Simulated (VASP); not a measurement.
Consider the following.

```xyz
5
Lattice="3.8156 0.0000 0.0000 0.0000 3.8156 0.0000 0.0000 0.0000 3.8156" Properties=species:S:1:pos:R:3 pbc="T T T"
Sr     0.0000     0.0000     0.0000
V      1.9078     1.9078     1.9078
O      1.9078     0.0000     1.9078
O      0.0000     1.9078     1.9078
O      1.9078     1.9078     0.0000
```

Calculation: PBEsol GGA, VASP's PBE PAW potentials (set 64) (plane waves; VASP 6.6.1). Run with 600 eV cut-off, 12×12×12 Γ-centred mesh, first-order Methfessel-Paxton smearing of 0.10 eV, potentials Sr_sv V_sv O.

Stress in GPa, positive for a compressed cell; the cube axes lie along x, y and z, and the ions stay on their sites.

```
strain          σxx    σyy    σzz
------------  -----  -----  -----
none          -0.29  -0.29  -0.29
εzz = +0.5 %  -0.85  -0.85  -2.06
εzz = -0.5 %   0.30   0.30   1.60
εzz = +1.0 %  -1.42  -1.42  -3.73
εzz = -1.0 %   0.89   0.89   3.58
εzz = +1.5 %  -1.97  -1.97  -5.30
εzz = -1.5 %   1.51   1.51   5.68
εzz = +2.0 %  -2.52  -2.52  -6.79
εzz = -2.0 %   2.14   2.14   7.87
```

Problem. Fit C11 and C12 to these rows, and predict the stress for εzz = +3.0 %.

Solution. Least squares on Δσ_i = −C11 ε_i − C12 (ε_j + ε_k) over all components shown gives C11 = 366 GPa and C12 = 116 GPa, and so σxx, σyy, σzz = -3.78, -3.78, -11.28 GPa. The run gave -3.57, -3.57, -9.48 GPa; the difference holds the non-linear terms and numerical noise.

Left out are shears, moved atoms, failed runs and, from the fit, strains over 2.5 %.

The compound is SrVO3 in the cubic perovskite structure. The run is not spin-polarised, so no magnetic state was tried. The electron count is odd and the run is not spin-polarised, which forces a metal.
